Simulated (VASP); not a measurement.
Calculation: PBEsol GGA, VASP's PBE PAW potentials (set 64) (plane waves; VASP).

A VASP calculation is set up with these files.

INCAR:
```
ALGO  =  Normal
EDIFF  =  1E-6
EDIFFG  =  -0.01
ENCUT  =  400
GGA  =  PS
IBRION  =  2
ISIF  =  3
ISMEAR  =  0
LASPH  =  T
LCHARG  =  F
LMAXMIX  =  6
LREAL  =  F
LWAVE  =  F
NELM  =  100
NSW  =  60
PREC  =  Accurate
SIGMA  =  0.05
SYSTEM  =  EuSe
```

File KPOINTS:
```
Automatic mesh
0
Gamma
7 7 7
0 0 0
```

File POSCAR:
```
EuSe
1.0
  0.0000000000   3.0026373347   3.0026373347
  3.0026373347   0.0000000000   3.0026373347
  3.0026373347   3.0026373347   0.0000000000
Eu Se
1 1
Cart
  0.0000000000   0.0000000000   0.0000000000
  3.0026373347   3.0026373347   3.0026373347
```

POTCAR, in this order: Eu_2 Se (PBE.64 set). Program: vasp_std.

The resulting files:

**OUTCAR**
```
 ion  position               nearest neighbor table
   1  0.000  0.000  0.000-   2 3.00   2 3.00   2 3.00   2 3.00   2 3.00   2 3.00
   2  0.500  0.500  0.500-   1 3.00   1 3.00   1 3.00   1 3.00   1 3.00   1 3.00
  LATTYP: Found a face centered cubic cell.
 ALAT       =     6.0052746694
 Subroutine PRICEL returns:
 Original cell was already a primitive cell.
 Subroutine GETGRP returns: Found 48 space group operations
The static configuration has the point symmetry O_h .
The dynamic configuration has the point symmetry O_h .
 Subroutine INISYM returns: Found 48 space group operations
 Subroutine IBZKPT returns following result:
 Found     20 irreducible k-points:

 Following reciprocal coordinates:
            Coordinates               Weight
  0.000000  0.000000  0.000000      1.000000
  0.142857  0.000000  0.000000      8.000000
  0.285714  0.000000  0.000000      8.000000
  0.428571  0.000000  0.000000      8.000000
  0.142857  0.142857  0.000000      6.000000
  0.285714  0.142857  0.000000     24.000000
  0.428571  0.142857  0.000000     24.000000
 -0.428571  0.142857  0.000000     24.000000
 -0.285714  0.142857  0.000000     24.000000
...
```

OSZICAR:
```
       N       E                     dE             d eps       ncg     rms          rms(c)
DAV:   1     0.511794914739E+02    0.51179E+02   -0.52173E+03   488   0.910E+02
DAV:   2    -0.646502137793E+01   -0.57645E+02   -0.53309E+02   654   0.244E+02
DAV:   3    -0.105647287976E+02   -0.40997E+01   -0.39712E+01   720   0.521E+01
DAV:   4    -0.106099780885E+02   -0.45249E-01   -0.45203E-01   744   0.448E+00
DAV:   5    -0.106102659004E+02   -0.28781E-03   -0.28773E-03   651   0.375E-01    0.145E+01
DAV:   6    -0.104749820730E+02    0.13528E+00   -0.34772E-01   693   0.346E+00    0.930E+00
DAV:   7    -0.104823010157E+02   -0.73189E-02   -0.16109E-01   736   0.259E+00    0.123E+00
DAV:   8    -0.104777228495E+02    0.45782E-02   -0.27345E-02   701   0.111E+00    0.793E-02
DAV:   9    -0.104778449844E+02   -0.12213E-03   -0.61036E-04   581   0.212E-01    0.669E-02
DAV:  10    -0.104778973725E+02   -0.52388E-04   -0.69805E-05   692   0.713E-02    0.435E-02
DAV:  11    -0.104778975817E+02   -0.20922E-06   -0.13251E-05   714   0.235E-02    0.106E-02
DAV:  12    -0.104778974454E+02    0.13635E-06   -0.50327E-07   369   0.763E-03
   1 F= -.10477897E+02 E0= -.10477897E+02  d E =-.104779E+02
```

File OUTCAR:
```
------------------------ aborting loop because EDIFF is reached ----------------------------------------
  FORCE on cell =-STRESS in cart. coord.  units (eV):
  Direction    XX          YY          ZZ          XY          YZ          ZX
  --------------------------------------------------------------------------------------
  Total        0.0045399      0.0045399      0.0045399      0.0000000      0.0000000      0.0000000
  in kB        0.1343435      0.1343435      0.1343435      0.0000000      0.0000000      0.0000000
  external PRESSURE =       0.1343435 kB  Pullay stress =       0.0000000 kB
  volume of cell :       54.14
      direct lattice vectors                 reciprocal lattice vectors
     0.000000000  3.002637335  3.002637335    -0.166520277  0.166520277  0.166520277
     3.002637335  0.000000000  3.002637335     0.166520277 -0.166520277  0.166520277
     3.002637335  3.002637335  0.000000000     0.166520277  0.166520277 -0.166520277
  FREE ENERGIE OF THE ION-ELECTRON SYSTEM (eV)
  ---------------------------------------------------
  free  energy   TOTEN  =       -10.4778974454 eV

  energy  without entropy=      -10.4778974454  energy(sigma->0) =      -10.47789745

 reached required accuracy - stopping structural energy minimisation
```
(Selected blocks of OUTCAR.)

The 4f electrons are frozen in the core of the lanthanide potential, so 4f levels, which can set the real gap, and their magnetism are missing.

The structure comes from a computed database's EuSe entry (Fm-3m); how it stands against other phases isn't given here. It was relaxed first, which changed the volume by -6 %. The start is the result of an earlier pass.
